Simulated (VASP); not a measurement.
Here is a VASP 6.6.1 calculation.

The input INCAR:

```
SYSTEM = ZrIr2
ALGO = Fast ; EDIFF = 1E-6
ENCUT = 520 ; GGA = PE
ISIF = 2 ; ISMEAR = -1
LASPH = .True. ; LCHARG = .True.
LELF = .True. ; LREAL = .False.
LVHAR = .True. ; LWAVE = .False.
NBANDS = 39 ; NELM = 80
PREC = Accurate ; SIGMA = 0.1
```

The input KPOINTS:

```
k-points
0
Gamma
  4 4 4
  0 0 0
```

Contents of POSCAR:

```
ZrIr2
1.0
    0.0025510000      3.5811160000      3.5828170000
    3.5848550000      0.0042190000      3.5811500000
    3.5934960000      3.5880890000     -0.0044220000
Zr Ir
2 4
Direct
    0.0199739622      0.9945633716      1.0010559553
    0.2429289777      0.2790139363      0.2385411820
    0.6163913901      0.6294901738      0.6255737000
    0.1443118543      0.6270353584      0.6064311803
    0.6123982502      0.6066902320      0.1466725607
    0.6295502005      0.1503668268      0.6386980107
```

Potentials or basis: VASP PAW PBE potentials, release 64 (Zr_sv, Ir).

Launch:

```sh
$ cat potpaw_PBE.64/Zr_sv/POTCAR potpaw_PBE.64/Ir/POTCAR > POTCAR
$ mpirun -np 1 vasp_std > vasp.out
```

Problem. Predict the largest force.

Solution. 6.245 eV/Å.

Problem. Predict the band gap on the k mesh.

Solution. None (metal or under the smearing width).

Problem. Predict the pressure.

Solution. 39.0 GPa.

Forces in eV/Å, atoms in the order of the input:
```
Zr   0.528 -0.969 -0.059
Zr  -0.576  0.868 -0.699
Ir   2.901  1.430  3.794
Ir   3.837 -2.768 -3.415
Ir  -3.215 -2.090  4.183
Ir  -3.474  3.530 -3.804
```

Caveat: the k mesh is coarse (spacing up to 0.38 Å⁻¹), so the values aren't converged; the pressure on the cell as given is tens of GPa; forces of over 1 eV/Å show positions far from the minimum, so gaps and moduli don't describe the material at rest. Spin-orbit coupling is left out, which matters for the levels of Ir.

Timing: the PBE single point behind this (6 atoms in its input) took 5 min of wall time on one MPI rank of Intel Xeon Platinum 8488C (Sapphire Rapids). The host was shared with other jobs.
